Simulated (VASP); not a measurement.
Computed with PBEsol GGA, VASP's PBE PAW potentials (set 64) (plane waves; VASP 6.6.1).

The input files of a VASP run:

**KPOINTS**
```
kpoints
0
Gamma
  8 8 8
0 0 0
```

POSCAR:
```
Yb
1
   -0.0000000000     2.2445383322     2.2445383322
    2.2445383322     0.0000000000     2.2445383322
    2.2445383322     2.2445383322     0.0000000000
Yb
1
Direct
  0.0000000000   0.0000000000   0.0000000000
```

INCAR:
```
LWAVE=F
NSW=40
PSTRESS=150   ! kbar
NELM=100
GGA=PS   ! PBEsol
ISMEAR=0   ! Gaussian
LMAXMIX=6
LCHARG=F
ISIF=3   ! ions, shape and volume
EDIFF=1E-7   ! SCF stop (eV)
LREAL=F   ! projection in real space or not
PREC=Accurate
SIGMA=0.05
LASPH=T
SYSTEM=Yb
IBRION=2   ! conjugate gradients
EDIFFG=-0.01   ! ionic stop
ALGO=Normal   ! blocked Davidson
ENCUT=480   ! plane-wave cut-off (eV)
```

POTCAR, in this order: Yb_2 (PBE.64 set). Program: vasp_std.

Output of the run:

### OUTCAR
```
 ion  position               nearest neighbor table
   1  0.000  0.000  0.000-
  LATTYP: Found a face centered cubic cell.
 ALAT       =     4.4890766644
 Subroutine PRICEL returns:
 Original cell was already a primitive cell.
 Subroutine GETGRP returns: Found 48 space group operations
The static configuration has the point symmetry O_h .
The dynamic configuration has the point symmetry O_h .
 Subroutine INISYM returns: Found 48 space group operations
 Subroutine IBZKPT returns following result:
 Found     29 irreducible k-points:

 Following reciprocal coordinates:
            Coordinates               Weight
  0.000000  0.000000  0.000000      1.000000
  0.125000  0.000000  0.000000      8.000000
  0.250000  0.000000  0.000000      8.000000
  0.375000  0.000000  0.000000      8.000000
  0.500000  0.000000  0.000000      4.000000
  0.125000  0.125000  0.000000      6.000000
  0.250000  0.125000  0.000000     24.000000
  0.375000  0.125000  0.000000     24.000000
  0.500000  0.125000  0.000000     24.000000
 -0.375000  0.125000  0.000000     24.000000
...
```

### OSZICAR
```
       N       E                     dE             d eps       ncg     rms          rms(c)
DAV:   1     0.346003026043E+01    0.34600E+01   -0.42863E+03   512   0.903E+02
DAV:   2    -0.118414335657E+01   -0.46442E+01   -0.45136E+01   520   0.546E+01
DAV:   3    -0.119633500245E+01   -0.12192E-01   -0.12188E-01   592   0.350E+00
DAV:   4    -0.119634979209E+01   -0.14790E-04   -0.14790E-04   584   0.106E-01
DAV:   5    -0.119634980577E+01   -0.13683E-07   -0.13639E-07   600   0.235E-03    0.116E+01
DAV:   6    -0.121899852940E+01   -0.22649E-01   -0.39779E-03   512   0.394E-01    0.697E+00
DAV:   7    -0.123509286450E+01   -0.16094E-01   -0.86914E-03   528   0.573E-01    0.476E-02
DAV:   8    -0.123507361717E+01    0.19247E-04   -0.71643E-05   512   0.882E-02    0.241E-02
DAV:   9    -0.123506841208E+01    0.52051E-05   -0.12621E-05   528   0.324E-02    0.374E-03
DAV:  10    -0.123506766768E+01    0.74440E-06   -0.97238E-07   464   0.830E-03    0.301E-03
DAV:  11    -0.123506769486E+01   -0.27179E-07   -0.10038E-07   256   0.279E-03
   1 F= 0.88227791E+00 E0= 0.88297997E+00  d E =0.882278E+00
```

File OUTCAR:
```
------------------------ aborting loop because EDIFF is reached ----------------------------------------
  FORCE on cell =-STRESS in cart. coord.  units (eV):
  Direction    XX          YY          ZZ          XY          YZ          ZX
  --------------------------------------------------------------------------------------
  Total        2.1166106      2.1166106      2.1166106      0.0000000      0.0000000      0.0000000
  in kB      149.9479322    149.9479322    149.9479322      0.0000000      0.0000000      0.0000000
  external PRESSURE =      -0.0520678 kB  Pullay stress =     150.0000000 kB
  volume of cell :       22.62
      direct lattice vectors                 reciprocal lattice vectors
     0.000000000  2.244538332  2.244538332    -0.222762959  0.222762959  0.222762959
     2.244538332  0.000000000  2.244538332     0.222762959 -0.222762959  0.222762959
     2.244538332  2.244538332  0.000000000     0.222762959  0.222762959 -0.222762959
 POSITION                                       TOTAL-FORCE (eV/Angst)
 -----------------------------------------------------------------------------------
      0.00000      0.00000      0.00000        -0.000000     -0.000000      0.000000
 -----------------------------------------------------------------------------------
    total drift:                               -0.000000      0.000000     -0.000000
  FREE ENERGIE OF THE ION-ELECTRON SYSTEM (eV)
  ---------------------------------------------------
  free  energy   TOTEN  =        -1.2350676949 eV

  energy  without entropy=       -1.2336635781  energy(sigma->0) =       -1.23436564
  enthalpy is  TOTEN    =         0.8822779129 eV   P V=        2.1173456078

 reached required accuracy - stopping structural energy minimisation
```
(Selected blocks of OUTCAR.)

The potential holds Yb divalent, with a full, non-magnetic 4f shell frozen in the core, so the rise of Yb's valence under pressure is missing.

The crystal is elemental Yb held in the fcc structure, which is hypothetical at this pressure, where real Yb is bcc. It was relaxed first under an external pressure of 15 GPa. The k-mesh is coarse (spacing up to 0.30 per Å, 2π included), so the numbers may not be converged in it.
